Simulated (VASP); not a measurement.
A convergence study with VASP on BP (zinc blende): a few settings are varied, all else stays as given below, so the limit is that of these other settings. The cell's lengths are 1 % over those of the tabulated start and one atom is moved, so it is off equilibrium.

```xyz
2
Lattice="0.0000 2.2927 2.2927 2.2927 0.0000 2.2927 2.2927 2.2927 0.0000" Properties=species:S:1:pos:R:3 pbc="T T T"
B      0.0000     0.0000     0.0000
P      1.2070     1.1463     1.1463
```

Level of theory: LDA (Ceperley-Alder, Perdew-Zunger), VASP's LDA PAW potentials (set 64) (plane waves; VASP). The last row used: LREAL = Auto, 700 eV cut-off, 8×8×8 Γ-centred mesh, Gaussian smearing of 0.050 eV, potentials B P.

```tsv
setting	E (eV/atom)	pressure (GPa)	plane waves
ENCUT = 400, LREAL = .FALSE., PREC = Normal	-7.1589	-9.54	445
ENCUT = 500, LREAL = .FALSE., PREC = Normal	-7.1590	-9.56	620
ENCUT = 600, LREAL = .FALSE., PREC = Normal	-7.1599	-9.56	821
ENCUT = 700, LREAL = .FALSE., PREC = Normal	-7.1602	-9.54	1036
ENCUT = 400, LREAL = .FALSE., PREC = Accurate	-7.1589	-9.54	445
ENCUT = 500, LREAL = .FALSE., PREC = Accurate	-7.1590	-9.56	620
ENCUT = 600, LREAL = .FALSE., PREC = Accurate	-7.1599	-9.56	821
ENCUT = 400, LREAL = Auto, PREC = Normal	-7.1591	-9.59	445
ENCUT = 500, LREAL = Auto, PREC = Normal	-7.1591	-9.58	620
ENCUT = 600, LREAL = Auto, PREC = Normal	(withheld)	-9.73	821
ENCUT = 700, LREAL = Auto, PREC = Normal	-7.1605	-9.64	1036
ENCUT = 400, LREAL = Auto, PREC = Accurate	-7.1593	-9.54	445
ENCUT = 500, LREAL = Auto, PREC = Accurate	(withheld)	-9.55	620
ENCUT = 600, LREAL = Auto, PREC = Accurate	-7.1603	-9.58	821
ENCUT = 700, LREAL = Auto, PREC = Accurate	-7.1606	-9.55	1036
```

**Question.** What belongs in the gaps?

**Answer.** 
- ENCUT = 500, LREAL = Auto, PREC = Accurate, E (eV/atom): -7.1594
- ENCUT = 600, LREAL = Auto, PREC = Normal, E (eV/atom): -7.1600

Left out are rungs that failed or repeat a setting and relaxations that didn't move; long series are thinned to 24 rows.

The compound is BP in the zinc blende structure. The cell was not relaxed at this level, it is distorted from the ideal structure.
